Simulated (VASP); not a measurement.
# MgS (space group F-43m): computed properties

These are PBEsol GGA, VASP's PBE PAW potentials (set 64) (plane waves; VASP) values and carry that method's errors.

- space group: F-43m (216)
- cell: a = b = c = 5.6493 Å, α = β = γ = 90.00°
- volume per atom: 22.54 Å³/atom
- band gap (over mesh and band path): 3.33 eV
- smallest direct gap (over mesh and band path): 3.33 eV
- Hill bulk modulus: 58.5 GPa
- Hill shear modulus: 18.3 GPa
- Poisson's ratio: 0.358
- band-edge character: direct, Γ to Γ
- density: 2.08 g/cm³
- mean ε∞ (DFPT): 4.13
- mean ε∞ (independent particles): 4.58
- mean static ε: 6.66
- optical Γ-point spectrum (without LO–TO splitting, so the LO mode really lies higher): 334 (×3) cm⁻¹
- C11: 71.4 GPa
- C12: 52.0 GPa
- C44: 27.9 GPa

MgS is modelled in the cubic space group F-43m (No. 216), the zinc blende structure, Pearson symbol cF8. Conventional cell: a = b = c = 5.6493 Å, α = β = γ = 90.00°. Mg on 4a is coordinated by 4 S at 2.446 Å (tetrahedral). S on 4c sees 4 Mg at 2.446 Å (tetrahedral). (Neighbours: up to the widest gap in distance over summed covalent radii, below 1.35, at either atom; cation-cation and far metal-metal contacts left out.)
(The calculation used a cell of 2 atoms; values per cell refer to that cell.)

The structure comes from a computed database's MgS entry (F-43m); how it stands against other phases isn't given here. It was relaxed first. Symmetry was kept, so distortions that lower it aren't found.
